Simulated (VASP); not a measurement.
Computed with LDA (Ceperley-Alder, Perdew-Zunger), VASP's LDA PAW potentials (set 64) (plane waves; VASP).

Input for VASP

KPOINTS:
```
Automatic mesh
0
Gamma
11 11 11
0 0 0
```

**INCAR**
```
ISMEAR=1   ! Methfessel-Paxton
ALGO=Normal   ! blocked Davidson
NSW=40   ! most ionic steps
LASPH=T   ! aspherical one-centre terms
PSTRESS=50
LCHARG=F
EDIFFG=-0.02   ! ionic stop
ENCUT=500   ! plane-wave cut-off (eV)
LMAXMIX=6   ! l cut-off of mixed one-centre charges
SYSTEM=HgSe
LREAL=F   ! projection in real space or not
ISIF=3   ! ions, shape and volume
EDIFF=1E-6
IBRION=2
LWAVE=F
SIGMA=0.1   ! width (eV)
NELM=100   ! most electronic steps
PREC=Accurate
```

File POSCAR:
```
HgSe
1.0
  0.0000000000   2.9685893771   2.9685893771
  2.9685893771   0.0000000000   2.9685893771
  2.9685893771   2.9685893771   0.0000000000
Hg Se
1 1
Cartesian
  0.0000000000   0.0000000000   0.0000000000
  1.4842946885   1.4842946885   1.4842946885
```

POTCAR, in this order: Hg Se (LDA.64 set). Program: vasp_std.

Unless said otherwise, spin-orbit coupling is left out, though it shifts the bands of the heavy elements here.

### Question
What does the run give for the energy per atom (σ→0), pressure, band gap (on the k-mesh)?

### Answer

- energy per atom (σ→0) = -2.719 eV/atom
- band gap (on the k-mesh) = none (metal, semimetal or under 0.01 eV)
- pressure = 4.94 GPa

File OSZICAR:
```
...
DAV:   7    -0.544095969210E+01    0.18724E-01   -0.15253E-01  1541   0.340E+00    0.277E+00
DAV:   8    -0.543748631389E+01    0.34734E-02   -0.23235E-02  1531   0.229E+00    0.238E-01
DAV:   9    -0.543715465858E+01    0.33166E-03   -0.20406E-03  1686   0.750E-01    0.734E-02
DAV:  10    -0.543713969340E+01    0.14965E-04   -0.12002E-04  1566   0.115E-01    0.302E-02
DAV:  11    -0.543714424765E+01   -0.45543E-05   -0.65022E-05  1596   0.119E-01    0.245E-02
DAV:  12    -0.543713852370E+01    0.57240E-05   -0.19704E-05  1596   0.742E-02    0.479E-03
DAV:  13    -0.543713857718E+01   -0.53479E-07   -0.12134E-06   953   0.827E-03
   1 F= -.38043130E+01 E0= -.38043663E+01  d E =-.380431E+01
```

The compound is HgSe in the zinc blende structure. It was relaxed first under an external pressure of 5 GPa, where real HgSe has already left zinc blende for the cinnabar structure. With PSTRESS set, F and E0 in the last line of OSZICAR include the pressure-volume term; the energy per atom above doesn't.
